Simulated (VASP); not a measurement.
Consider the following.

```yaml
crystal:
  lattice:
    - [3.04451, 0.00000, 0.00000]
    - [0.00000, 3.04451, 0.00000]
    - [0.00000, 0.00000, 3.33483]
  atoms:
    - { symbol: Ru, position: [0.50000, 0.50000, 0.50000] }
    - { symbol: Nb, position: [0.00000, 0.00000, 0.00000] }
```

All values below come from PBE GGA with D3 dispersion (Becke-Johnson damping), VASP's PBE PAW potentials (set 64) (plane waves; VASP 6.6.1). Numerical set-up: 400 eV cut-off, Gaussian smearing of 0.050 eV, potentials Ru_pv Nb_sv.

Q: Give the energies of bands 8 to 16 at the high-symmetry points, in eV from the Fermi level.

A: 
```csv
band,Γ,X,M,Z,R,A
8,-7.54,-4.08,-5.87,-4.52,-5.75,-3.65
9,-5.87,-3.83,-5.65,-4.32,-5.53,-3.25
10,-5.68,-3.62,-4.53,-3.92,-3.58,-3.25
11,-2.40,-2.47,-4.53,-2.61,-3.56,-3.21
12,-2.40,-2.21,0.29,-1.81,-0.72,-2.65
13,-1.62,-1.98,0.99,-1.81,0.51,-2.65
14,0.36,-1.21,1.82,-0.86,0.90,-0.26
15,1.51,-0.81,1.82,0.35,1.07,0.33
16,3.64,0.09,2.45,0.36,1.21,3.20
```

It has no gap at this level: it comes out as a metal or semimetal.

The structure comes from a measured NbRu entry (P4/mmm) of the Crystallography Open Database, whose conditions weren't checked. It was relaxed first. The electron count is odd and the run is not spin-polarised, which forces a metal.
